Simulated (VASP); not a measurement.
# Si47HC48 (a cell with a defect) in VASP: single point with PBEsol

Aim: the single point of Si47HC48 (a cell with a defect) with PBEsol.

Everything below comes from runs of VASP 6.6.1. Logs are shortened: lines on timing, memory, paths and dates and some standing lists are left out, and cuts for length are marked.

## 1. The cell of the first run

The cell holds a defect, 96 atoms: a = 9.234 Å, b = 10.663 Å, c = 10.076 Å, α = 90.00°, β = 90.00°, γ = 90.00°.

## 2. Single point, PBEsol

Contents of INCAR:

```
SYSTEM = Si47HC48
PREC = Accurate
ENCUT = 520
EDIFF = 1E-6
ISMEAR = -1
SIGMA = 0.05
LREAL = Auto
LASPH = .TRUE.
NELM = 100
ALGO = Normal
ISIF = 2
LWAVE = .FALSE.
LCHARG = .FALSE.
GGA = PS
NBANDS = 244
NELECT = 382.0
ISYM = 0
```

Contents of KPOINTS:

```
Automatic mesh
0
Gamma
  1 1 1
  0.25 0.25 0.25
```

Contents of POSCAR:

```
Si47HC48
1.0
    9.2342040000      0.0000000000      0.0000000000
    0.0000000000     10.6627400000      0.0000000000
    0.0000000000      0.0000000000     10.0759470000
Si C H
47 48 1
Direct
    0.9992120000      0.9980040000      0.4993910000
    0.3332380000      0.9980040000      0.4988410000
    0.1666020000      0.2496290000      0.4992700000
    0.0030290000      0.5005490000      0.4999710000
    0.6672590000      0.9982640000      0.4993850000
    0.4991640000      0.2496720000      0.4995050000
    0.1687320000      0.7463120000      0.4987370000
    0.8330510000      0.2491940000      0.4990740000
    0.6647340000      0.5000720000      0.5000000000
    0.4987830000      0.7464320000      0.4988920000
    0.8337160000      0.7483840000      0.4988340000
    0.9999650000      0.1653510000      0.2501170000
    0.3331280000      0.1653980000      0.2493160000
    0.1659270000      0.4153500000      0.2506450000
    0.0003670000      0.6651320000      0.2491860000
    0.6661580000      0.1657700000      0.2499470000
    0.5009320000      0.4155480000      0.2504510000
    0.3335840000      0.6646950000      0.2518060000
    0.1667930000      0.9143050000      0.2501250000
    0.8333660000      0.4159730000      0.2498830000
    0.6665800000      0.6652320000      0.2490990000
    0.4999530000      0.9145360000      0.2500140000
    0.8333260000      0.9151770000      0.2494860000
    0.1664830000      0.0817370000      0.7491050000
    0.0000170000      0.3323070000      0.7490880000
    0.4998660000      0.0817630000      0.7491460000
    0.3330480000      0.3314860000      0.7503240000
    0.1666110000      0.5820170000      0.7504910000
    0.0001740000      0.8317500000      0.7490990000
    0.8332980000      0.0821670000      0.7494680000
    0.6662590000      0.3322060000      0.7491660000
    0.5000590000      0.5820940000      0.7504340000
    0.3333410000      0.8314170000      0.7490340000
    0.8334170000      0.5821060000      0.7491090000
    0.6666280000      0.8318160000      0.7491080000
    0.0000120000      0.9984100000      0.9995880000
    0.3332610000      0.9981340000      0.9995780000
    0.1665970000      0.2482240000      0.9995860000
    0.9998040000      0.4990220000      0.9993470000
    0.6666080000      0.9985260000      0.9995970000
    0.4997170000      0.2482820000      0.9995370000
    0.3332710000      0.4983030000      0.0000290000
    0.1665160000      0.7483800000      0.9996590000
    0.8332510000      0.2489090000      0.9996930000
    0.6669170000      0.4990490000      0.9993220000
    0.5002720000      0.7484510000      0.9996720000
    0.8333900000      0.7486310000      0.9993480000
    0.0001170000      0.9984890000      0.1869060000
    0.3333640000      0.9981960000      0.1869990000
    0.1665270000      0.2480260000      0.1861070000
    0.9994930000      0.4991310000      0.1854350000
    0.6666770000      0.9987010000      0.1869420000
    0.4997930000      0.2481250000      0.1859520000
    0.3334040000      0.4980470000      0.1873040000
    0.1665520000      0.7483000000      0.1860290000
    0.8332210000      0.2488560000      0.1871000000
    0.6674130000      0.4992020000      0.1855840000
    0.5005860000      0.7484460000      0.1859620000
    0.8335000000      0.7487940000      0.1866080000
    0.9995340000      0.9984310000      0.6870070000
    0.3331650000      0.9982800000      0.6866450000
    0.1663840000      0.2482860000      0.6871070000
    0.0000230000      0.4990820000      0.6873530000
    0.6668390000      0.9985810000      0.6869090000
    0.4996380000      0.2483110000      0.6871500000
    0.3332810000      0.4982970000      0.6955220000
    0.1664800000      0.7483240000      0.6869330000
    0.8330170000      0.2488470000      0.6868480000
    0.6666010000      0.4990230000      0.6874380000
    0.5002250000      0.7484970000      0.6869370000
    0.8332990000      0.7487080000      0.6864880000
    0.9981210000      0.1631610000      0.4381890000
    0.3329380000      0.1649980000      0.4373610000
    0.1501180000      0.4082810000      0.4316320000
    0.9998860000      0.6660160000      0.4370340000
    0.6669200000      0.1648100000      0.4377890000
    0.5181260000      0.4080730000      0.4314130000
    0.3341260000      0.6768170000      0.4322290000
    0.1656800000      0.9153320000      0.4380210000
    0.8344700000      0.4161420000      0.4376890000
    0.6675810000      0.6658770000      0.4370570000
    0.5012610000      0.9161140000      0.4378370000
    0.8333120000      0.9144260000      0.4373870000
    0.1666050000      0.0815110000      0.9371920000
    0.9999460000      0.3320120000      0.9372910000
    0.4999390000      0.0815290000      0.9371760000
    0.3331630000      0.3312000000      0.9381240000
    0.1664350000      0.5820450000      0.9382400000
    0.9999430000      0.8319500000      0.9371050000
    0.8333250000      0.0820900000      0.9376140000
    0.6664710000      0.3320020000      0.9373520000
    0.5003260000      0.5820600000      0.9382790000
    0.3333960000      0.8316640000      0.9372490000
    0.8333640000      0.5822840000      0.9366750000
    0.6668700000      0.8320740000      0.9370790000
    0.3333700000      0.4996130000      0.5852900000
```

Potentials or basis: VASP PAW PBE potentials, release 64 (Si, C, H).

Launch:

```bash
cat potpaw_PBE.64/Si/POTCAR potpaw_PBE.64/C/POTCAR potpaw_PBE.64/H/POTCAR > POTCAR
mpirun -np 1 vasp_std > vasp.out
```

OUTCAR:

```text
SYSTEM = Si47HC48
   PREC = Accurate
   ENCUT = 520
   EDIFF = 1E-6
   ISMEAR = -1
   LREAL = Auto
   LASPH = .TRUE.
   NELM = 100
   ISIF = 2
   GGA = PS
   NELECT = 382.0
   ISYM = 0

 ion  position               nearest neighbor table
   1  0.999  0.998  0.499-  72 1.87  79 1.88  83 1.88  60 1.89   5 3.07  11 3.07  23 3.08  29 3.08
                            12 3.08  19 3.08  30 3.08  24 3.08   2 3.08   8 3.09   3 3.10   7 3.11
   2  0.333  0.998  0.499-  79 1.88  82 1.88  73 1.89  61 1.89  19 3.07  22 3.07  13 3.08   7 3.08
                            33 3.08   5 3.08   1 3.08  26 3.09  24 3.09  10 3.09   6 3.09   3 3.09
   3  0.167  0.250  0.499-  74 1.83  73 1.89  62 1.89  72 1.91  14 3.07   6 3.07   4 3.07  12 3.08
                            25 3.08   8 3.08  13 3.08  27 3.09  24 3.09   2 3.09   1 3.10
   4  0.003  0.501  0.500-  74 1.81  75 1.88  63 1.89  80 1.90   7 3.03  14 3.07  28 3.07  11 3.07
                             3 3.07  15 3.08  34 3.08  25 3.09  20 3.10   8 3.11   9 3.12
   5  0.667  0.998  0.499-  82 1.87  76 1.88  83 1.88  64 1.89   1 3.07  11 3.08  23 3.08  35 3.08
                            22 3.08  30 3.08   8 3.08  16 3.08   2 3.08  26 3.08   6 3.10  10 3.10
   6  0.499  0.250  0.500-  77 1.83  73 1.89  65 1.89  76 1.90  17 3.07   3 3.07   9 3.08  31 3.08
                            27 3.08  16 3.08   8 3.08  13 3.08  26 3.09   2 3.09   5 3.10
   7  0.169  0.746  0.499-  78 1.83  75 1.88  67 1.90  79 1.90   4 3.03  18 3.04  10 3.05  19 3.08
                            15 3.08  33 3.08  28 3.08   2 3.08  11 3.09  29 3.10   1 3.11
   8  0.833  0.249  0.499-  72 1.88  76 1.88  80 1.88  68 1.89  20 3.08  12 3.08  16 3.08   3 3.08
                             5 3.08  31 3.08   6 3.08  25 3.08   1 3.09  30 3.09   9 3.09   4 3.11
   9  0.665  0.500  0.500-  77 1.81  81 1.88  69 1.89  80 1.91  10 3.04  17 3.07  32 3.07  11 3.07
[... 110 lines left out ...]
  81  0.668  0.666  0.437-  11 1.87   9 1.88  10 1.89  21 1.89
  82  0.501  0.916  0.438-   5 1.87   2 1.88  22 1.89  10 1.91
  83  0.833  0.914  0.437-  11 1.88   1 1.88   5 1.88  23 1.89
  84  0.167  0.082  0.937-  36 1.88  37 1.89  38 1.89  24 1.90
[... 9 lines left out ...]
  94  0.833  0.582  0.937-  47 1.88  45 1.88  39 1.88  34 1.89
  95  0.667  0.832  0.937-  40 1.88  47 1.88  46 1.89  35 1.89
  96  0.333  0.500  0.585-  66 1.11

IMPORTANT INFORMATION: All symmetrisations will be switched off!
NOSYMM: (Re-)initialisation of all symmetry stuff for point group C_1.

----------------------------------------------------------------------------------------

                                     Primitive cell

  volume of cell :     992.0971

  direct lattice vectors                    reciprocal lattice vectors
     9.234204000  0.000000000  0.000000000     0.108293037  0.000000000  0.000000000
     0.000000000 10.662740000  0.000000000     0.000000000  0.093784524  0.000000000
     0.000000000  0.000000000 10.075947000     0.000000000  0.000000000  0.099246254

  length of vectors
     9.234204000 10.662740000 10.075947000     0.108293037  0.093784524  0.099246254

  position of ions in fractional coordinates (direct lattice)
     0.999212000  0.998004000  0.499391000
     0.333238000  0.998004000  0.498841000
     0.166602000  0.249629000  0.499270000
     0.003029000  0.500549000  0.499971000
     0.667259000  0.998264000  0.499385000
     0.499164000  0.249672000  0.499505000
[... 88 lines left out ...]
     0.666870000  0.832074000  0.937079000
     0.333370000  0.499613000  0.585290000

  ion indices of the primitive-cell ions
   primitive index   ion index
                 1           1
                 2           2
                 3           3
                 4           4
                 5           5
                 6           6
[... 88 lines left out ...]
                95          95
                96          96

[... 39 lines left out ...]
   NGXF,Y,Z  is equivalent  to a cutoff of  25.20, 24.95, 26.40 a.u.
 SYSTEM =  Si47HC48
   PREC   = accura    normal or accurate (medium, high low for compatibility)
   ISTART =      0    job   : 0-new  1-cont  2-samecut
   ICHARG =      2    charge: 1-file 2-atom 10-const
   ISPIN  =      1    spin polarized calculation?
   LNONCOLLINEAR =      F non collinear calculations
   LSORBIT =      F    spin-orbit coupling
   LASPH  =      T    aspherical Exc in radial PAW
   ENCUT  =  520.0 eV  38.22 Ry    6.18 a.u.  17.17 19.83 18.73*2*pi/ulx,y,z
   NELM   =    100;   NELMIN=  2; NELMDL= -5     # of ELM steps
   EDIFF  = 0.1E-05   stopping-criterion for ELM
   LREAL  =      T    real-space projection
   EDIFFG = 0.1E-04   stopping-criterion for IOM
   NSW    =      0    number of steps for IOM
   IBRION =     -1    ionic relax: 0-MD 1-quasi-New 2-CG
   NFREE  =      0    steps in history (QN), initial steepest desc. (CG)
   ISIF   =      2    stress and relaxation
   ISYM   =      0    0-nonsym 1-usesym 2-fastsym
   POTIM  = 0.5000    time-step for ionic-motion
   TEBEG  =    0.0;   TEEND  =   0.0 temperature during run
   PSTRESS=    0.0 pullay stress
   NELECT =     382.0000    total number of electrons
   NUPDOWN=      -1.0000    fix difference up-down
   EMIN   =  10.00;   EMAX   =-10.00  energy-range for DOS
   EFERMI =   0.00;   METHOD = LEGACY
   ISMEAR =    -1;   SIGMA  =   0.05  broadening in eV -4-tet -1-fermi 0-gaus
   EFERMI_NEDOS =   21; number of points for ismear=-14 and -15
   IALGO  =     38    algorithm
   IMIX   =      4    mixing-type and parameters
     AMIX     =   0.40;   BMIX     =  1.00
     AMIX_MAG =   1.60;   BMIX_MAG =  1.00
  volume/ion in A,a.u.               =      10.33        69.74
  Fermi-wavevector in a.u.,A,eV,Ry     =   1.190999  2.250661 19.299559  1.418478
  Thomas-Fermi vector in A             =   2.327070
   LORBIT       =      0    0 simple, 1 ext, 2 COOP (PROOUT), +10 PAW based schemes
   GGA     = PS    functional components
   LHFCALC =     F    Hartree Fock is set to
   AEXX    =    0.0000 exact exchange contribution
   IVDW    =     0    specifies the selected vdW correction
   LEPSILON=     F    determine dielectric tensor
   LRPA    =     F    only Hartree local field effects (RPA)
 non-spin polarized calculation
  energy-cutoff  :      520.00
  volume of cell :      992.10
 maximum number of plane-waves:     26706
 NGX is ok and might be reduce to    70
   NGX = 35   NGY = 39   NGZ = 37

 number of electron     382.0000016 magnetization

 Free energy of the ion-electron system (eV)
  ---------------------------------------------------
  ext. energy  EPLUGINS =         0.00000000
  ---------------------------------------------------
  free energy    TOTEN  =      -747.00207055 eV

  energy without entropy =     -746.94544111  energy(sigma->0) =     -746.97375583

 E-fermi :   8.6573     XC(G=0): -11.4610

 val. band max:        8.5411286065   @ k =  -0.2500   0.2500  -0.2500
 cond. band min:       8.7708394912   @ k =  -0.2500   0.2500  -0.2500
 fundamental gap:      0.2297108847
 Fermi energy:         8.6572513445

 k-point     1 :       0.2500    0.2500    0.2500
  band No.  band energies     occupation
      1      -7.3408      2.00000
      2      -6.8125      2.00000
      3      -6.7289      2.00000
      4      -6.6070      2.00000
      5      -6.2049      2.00000
      6      -6.1053      2.00000
[... 813 lines left out ...]
    202      11.6467      0.00000
    203      11.6976      0.00000
 [bands above 203 left out]

------------------------ aborting loop because EDIFF is reached ----------------------------------------

  FORCE on cell =-STRESS in cart. coord.  units (eV):
  Direction    XX          YY          ZZ          XY          YZ          ZX
  --------------------------------------------------------------------------------------
  -------------------------------------------------------------------------------------
  Total       14.6528029     17.0201934     19.4401438      0.1912277      0.1190935      0.0020550
  in kB       23.6633992     27.4865932     31.3946681      0.3088213      0.1923289      0.0033187
  external PRESSURE =      27.5148869 kB  Pullay stress =       0.0000000 kB

 VOLUME and BASIS-vectors are now :
 -----------------------------------------------------------------------------
  energy-cutoff  :      520.00
  volume of cell :      992.10
      direct lattice vectors                 reciprocal lattice vectors
     9.234204000  0.000000000  0.000000000     0.108293037  0.000000000  0.000000000
     0.000000000 10.662740000  0.000000000     0.000000000  0.093784524  0.000000000
     0.000000000  0.000000000 10.075947000     0.000000000  0.000000000  0.099246254

 POSITION                                       TOTAL-FORCE (eV/Angst)
 -----------------------------------------------------------------------------------
      9.22693     10.64146      5.03184         0.017223     -0.081783      0.038571
      3.07719     10.64146      5.02630         0.004105      0.001339      0.010095
      1.53844      2.66173      5.03062        -0.017256     -0.035001      0.007731
      0.02797      5.33722      5.03768         0.009415     -0.038527      0.013471
      6.16161     10.64423      5.03178         0.023086      0.078344     -0.018129
      4.60938      2.66219      5.03299        -0.029893      0.028721     -0.006767
[... 88 lines left out ...]
      6.15801      8.87219      9.44196         0.004987     -0.001026      0.010493
      3.07841      5.32724      5.89735        -0.003750     -0.002070     -0.034093
 -----------------------------------------------------------------------------------
    total drift:                                0.004792      0.010738      0.081441

  FREE ENERGIE OF THE ION-ELECTRON SYSTEM (eV)
  ---------------------------------------------------
  free  energy   TOTEN  =      -747.0020705547 eV

  energy  without entropy=     -746.9454411076  energy(sigma->0) =     -746.97375583
```

Wall time 47 min (1 thread of AMD EPYC 7R43 (Zen 3), shared host); peak memory 1.2 GiB.

Results:

```yaml
Free_energy: -747.0021 eV
Largest_force: 0.202 eV/Å
```

Forces on the atoms (eV/Å):
```
Si   0.017 -0.082  0.039
Si   0.004  0.001  0.010
Si  -0.017 -0.035  0.008
Si   0.009 -0.039  0.013
Si   0.023  0.078 -0.018
Si  -0.030  0.029 -0.007
Si   0.020 -0.018  0.022
Si  -0.001  0.003  0.007
Si   0.054  0.062  0.017
Si   0.021  0.043 -0.014
Si  -0.037 -0.003  0.007
Si   0.012  0.010  0.002
Si   0.016  0.004  0.003
Si   0.014  0.003 -0.007
Si   0.008 -0.003 -0.018
Si   0.010 -0.011 -0.001
Si  -0.009 -0.032  0.016
Si   0.009  0.001 -0.010
Si   0.008  0.006 -0.007
Si   0.038 -0.004  0.003
Si   0.011 -0.006  0.022
Si   0.010 -0.003  0.001
Si   0.005  0.002  0.000
Si  -0.006 -0.001  0.005
Si  -0.007 -0.014 -0.002
Si  -0.001 -0.006 -0.004
Si   0.003 -0.008 -0.002
Si  -0.008  0.012  0.002
Si  -0.011 -0.009  0.004
Si  -0.016 -0.002  0.000
Si  -0.014  0.003  0.000
Si  -0.001  0.001  0.002
Si  -0.005 -0.001 -0.007
Si  -0.019 -0.003  0.002
Si  -0.015  0.006 -0.004
Si   0.002 -0.002 -0.010
Si   0.005  0.003 -0.007
Si   0.005 -0.003 -0.003
Si  -0.002 -0.003 -0.015
Si   0.005 -0.002 -0.008
Si   0.003 -0.010 -0.008
Si   0.017 -0.003 -0.003
Si   0.006  0.002 -0.002
Si  -0.004 -0.001 -0.006
Si   0.007 -0.006 -0.001
Si   0.010 -0.004 -0.016
Si  -0.001 -0.002 -0.009
C   -0.005  0.001  0.006
C   -0.016 -0.005  0.012
C   -0.008 -0.004  0.005
C   -0.003  0.000  0.039
C   -0.010  0.002  0.007
C   -0.018  0.013  0.006
C   -0.005  0.004  0.005
C   -0.012 -0.008  0.006
C    0.000  0.004  0.003
C   -0.006  0.002 -0.012
C   -0.016 -0.001  0.014
C   -0.005 -0.003  0.005
C    0.016  0.002 -0.018
C    0.008 -0.002 -0.008
C    0.007 -0.002 -0.014
C    0.012  0.004 -0.002
C    0.012 -0.002  0.002
C    0.006  0.007 -0.001
C    0.017 -0.003  0.008
C    0.008  0.005 -0.011
C    0.024  0.002 -0.004
C    0.015  0.002 -0.016
C    0.011 -0.006  0.002
C    0.025 -0.002 -0.004
C    0.106  0.165 -0.050
C   -0.002  0.005 -0.008
C   -0.002 -0.024 -0.002
C    0.000  0.017 -0.002
C    0.089 -0.159  0.039
C   -0.122 -0.034 -0.028
C   -0.075  0.018  0.010
C   -0.028  0.063 -0.012
C   -0.102  0.002  0.004
C    0.001  0.000  0.006
C   -0.019 -0.079  0.016
C   -0.016  0.019 -0.004
C    0.007  0.004 -0.003
C    0.001  0.003  0.004
C   -0.001  0.003  0.007
C   -0.016  0.006  0.000
C   -0.003  0.002  0.004
C   -0.003  0.003  0.002
C   -0.006  0.009  0.001
C    0.013  0.007  0.006
C   -0.009 -0.001 -0.007
C   -0.017  0.002  0.009
C   -0.003  0.005  0.008
C    0.005 -0.001  0.010
H   -0.004 -0.002 -0.034
```

Caveat: the k points lie up to 0.68 Å⁻¹ apart; the cell carries a net charge on a neutralising background, which shifts energy and pressure; the cell is charged against a uniform background, so pressure and absolute levels hang on convention; the PAW data sets were made with another functional, which shifts forces and pressure a little.
